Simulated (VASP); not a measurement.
The cell holds one SrCl₂ (fluorite) (110) slab, with vacuum along c, ions free to move until forces fall under 0.03 eV/Å, no reconstruction beyond this cell, dipole correction on. Ionisation potential and electron affinity count from the cell's own band edges, surface states included.

Here is the system:

```
CELL_PARAMETERS angstrom
      4.97684     0.00000     0.00000
      0.00000     7.03831     0.00000
      0.00000     0.00000    30.05581
ATOMIC_POSITIONS crystal
  Sr 0.00000 0.00000 0.30158
  Sr 0.50000 0.50000 0.36992
  Sr 0.00000 0.00000 0.46108
  Sr 0.50000 0.50000 0.53892
  Sr 0.00000 0.00000 0.63008
  Sr 0.50000 0.50000 0.69842
  Cl 0.50000 0.24175 0.29000
  Cl 0.00000 0.25376 0.37690
  Cl 0.00000 0.74624 0.37690
  Cl 0.50000 0.75825 0.29000
  Cl 0.50000 0.25050 0.45756
  Cl 0.00000 0.24950 0.54244
  Cl 0.00000 0.75050 0.54244
  Cl 0.50000 0.74950 0.45756
  Cl 0.50000 0.24624 0.62310
  Cl 0.00000 0.25825 0.71000
  Cl 0.00000 0.74175 0.71000
  Cl 0.50000 0.75376 0.62310
```

Computed with PBE GGA, VASP's PBE PAW potentials (set 64) (plane waves; VASP). Settings: 400 eV cut-off, 4×3×1 Γ-centred mesh, Gaussian smearing of 0.050 eV, potentials Sr_sv Cl.

Slab and bulk use different k-meshes, so the surface energy is good to a few per cent at best.

Q: Predict its surface energy, ionisation potential, electron affinity, band gap (on the k-mesh).

A: 
The surface energy is 0.26 J/m² and the ionisation potential is 6.22 eV. The electron affinity is 1.64 eV and the band gap (on the k-mesh) comes out as 4.59 eV.

The cell is a thin slab with vacuum, built from SrCl2 (fluorite): (110) face.
